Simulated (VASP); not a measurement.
Level of theory: LDA (Ceperley-Alder, Perdew-Zunger), VASP's LDA PAW potentials (set 64) (plane waves; VASP 6.6.1).

Input for VASP

### KPOINTS
```
Automatic mesh
0
Gamma
7 7 7
0 0 0
```

### POSCAR
```
GaAs
1.0
  0.0000000000   2.8577916889   2.8577916889
  2.8577916889   0.0000000000   2.8577916889
  2.8577916889   2.8577916889   0.0000000000
Ga As
1 1
direct
  0.0000000000   0.0000000000   0.0000000000
  0.2500000000   0.2500000000   0.2500000000
```

**INCAR**
```
# general
SYSTEM =GaAs
PREC   =Accurate
ENCUT  =400
LREAL  =.FALSE.
LASPH  =.TRUE.

# electronic loop
EDIFF  =1E-8
NELM   =100
ALGO   =Normal
LMAXMIX=4

# smearing
ISMEAR =0
SIGMA  =0.05

# ions
IBRION =1
NSW    =30
ISIF   =2
EDIFFG =-0.001

# output
LWAVE  =.FALSE.
LCHARG =.FALSE.
```

POTCAR, in this order: Ga_d As (LDA.64 set). Program: vasp_std.

The run wrote:

OSZICAR:
```
       N       E                     dE             d eps       ncg     rms          rms(c)
DAV:   1     0.722995001306E+02    0.72300E+02   -0.81440E+03   528   0.164E+03
DAV:   2    -0.430403211161E+01   -0.76604E+02   -0.74002E+02   560   0.285E+02
DAV:   3    -0.972693224590E+01   -0.54229E+01   -0.53968E+01   660   0.701E+01
DAV:   4    -0.981522176416E+01   -0.88290E-01   -0.88231E-01   614   0.974E+00
DAV:   5    -0.981694694141E+01   -0.17252E-02   -0.17251E-02   615   0.114E+00    0.289E+00
DAV:   6    -0.964078571850E+01    0.17616E+00   -0.26535E-01   816   0.957E+00    0.169E+00
DAV:   7    -0.960274120890E+01    0.38045E-01   -0.68205E-02   667   0.204E+00    0.518E-01
DAV:   8    -0.959944429723E+01    0.32969E-02   -0.89822E-03   615   0.124E+00    0.894E-02
DAV:   9    -0.959943277904E+01    0.11518E-04   -0.74900E-04   628   0.380E-01    0.459E-02
DAV:  10    -0.959943800338E+01   -0.52243E-05   -0.37766E-05   772   0.668E-02    0.242E-02
DAV:  11    -0.959944328754E+01   -0.52842E-05   -0.63947E-06   590   0.421E-02    0.169E-03
DAV:  12    -0.959944318144E+01    0.10610E-06   -0.41357E-07   630   0.867E-03    0.108E-03
DAV:  13    -0.959944318484E+01   -0.33997E-08   -0.85849E-08   635   0.265E-03
   1 F= -.95994432E+01 E0= -.95993802E+01  d E =-.959944E+01
```

File OUTCAR:
```
------------------------ aborting loop because EDIFF is reached ----------------------------------------
  FORCE on cell =-STRESS in cart. coord.  units (eV):
  Direction    XX          YY          ZZ          XY          YZ          ZX
  --------------------------------------------------------------------------------------
  Total       -1.1120826     -1.1120826     -1.1120826      0.0000000      0.0000000     -0.0000000
  in kB      -38.1703304    -38.1703304    -38.1703304      0.0000000      0.0000000     -0.0000000
  external PRESSURE =     -38.1703304 kB  Pullay stress =       0.0000000 kB
  volume of cell :       46.68
      direct lattice vectors                 reciprocal lattice vectors
     0.000000000  2.857791689  2.857791689    -0.174960268  0.174960268  0.174960268
     2.857791689  0.000000000  2.857791689     0.174960268 -0.174960268  0.174960268
     2.857791689  2.857791689  0.000000000     0.174960268  0.174960268 -0.174960268
  FREE ENERGIE OF THE ION-ELECTRON SYSTEM (eV)
  ---------------------------------------------------
  free  energy   TOTEN  =        -9.5994431848 eV

  energy  without entropy=       -9.5993171469  energy(sigma->0) =       -9.59938017

 reached required accuracy - stopping structural energy minimisation
```
(Selected blocks of OUTCAR.)

### OUTCAR
```
 val. band max:        3.4987940410   @ k =   0.0000   0.0000   0.0000

 cond. band min:       3.5869217226   @ k =   0.0000   0.0000   0.0000


 Fermi energy:         3.5541003624

 k-point     1 :       0.0000    0.0000    0.0000
  band No.  band energies     occupation
      1     -11.3779      2.00000
      2     -11.3779      2.00000
      3     -11.3779      2.00000
      4     -11.3074      2.00000
      5     -11.3074      2.00000
      6      -9.0373      2.00000
      7       3.4988      1.88226
      8       3.4988      1.88226
      9       3.4988      1.88225
     10       3.5869      0.35324
     11       7.1587      0.00000
     12       7.1587      0.00000
     13       7.1587      0.00000

 k-point     2 :       0.1429    0.0000    0.0000
  band No.  band energies     occupation
      1     -11.3916      2.00000
      2     -11.3738      2.00000
      3     -11.3738      2.00000
      4     -11.3075      2.00000
      5     -11.3075      2.00000
      6      -8.8120      2.00000
      7       1.1400      2.00000
      8       3.2147      2.00000
      9       3.2147      2.00000
     10       4.8564      0.00000
     11       7.5750      0.00000
     12       7.5750      0.00000
     13       7.7038      0.00000

 k-point     3 :       0.2857    0.0000    0.0000
  band No.  band energies     occupation
      1     -11.4203      2.00000
      2     -11.3660      2.00000
      3     -11.3660      2.00000
      4     -11.3065      2.00000
      5     -11.3065      2.00000
      6      -8.2001      2.00000
      7      -1.1753      2.00000
      8       2.7360      2.00000
      9       2.7360      2.00000
     10       4.6092      0.00000
     11       8.0712      0.00000
     12       8.0712      0.00000
     13       9.7244      0.00000

 k-point     4 :       0.4286    0.0000    0.0000
  band No.  band energies     occupation
      1     -11.4415      2.00000
      2     -11.3612      2.00000
      3     -11.3612      2.00000
...
```

The compound is GaAs in the zinc blende structure. This cell is one point of a volume scan, at 1.06 of the reference volume. The start is the result of an earlier pass.
